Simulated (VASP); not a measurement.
Here is the system:

```
CELL_PARAMETERS angstrom
      0.00000     2.09357     2.09357
      2.09357     0.00000     2.09357
      2.09357     2.09357     0.00000
ATOMIC_POSITIONS crystal
  V  0.00000 0.00000 0.00000
  N  0.50000 0.50000 0.50000
```

The numbers are results of RPBE GGA, VASP's PBE PAW potentials (set 64) (plane waves; VASP), not measurements. Settings: 520 eV cut-off, 15×15×15 Γ-centred mesh, first-order Methfessel-Paxton smearing of 0.10 eV, potentials V_sv N.

Give the stress tensor in GPa (positive for a compressed cell).

```
-8.24   0.00   0.00
 0.00  -8.24   0.00
 0.00   0.00  -8.24
```
The pressure is its mean diagonal, -8.24 GPa.

The compound is VN in the rock salt structure, which distorts at low temperature. This cell is one point of a volume scan, at 1.03 of the reference volume. The run is not spin-polarised, so no magnetic state was tried. VASP warned that the highest band is occupied, so more bands are needed.
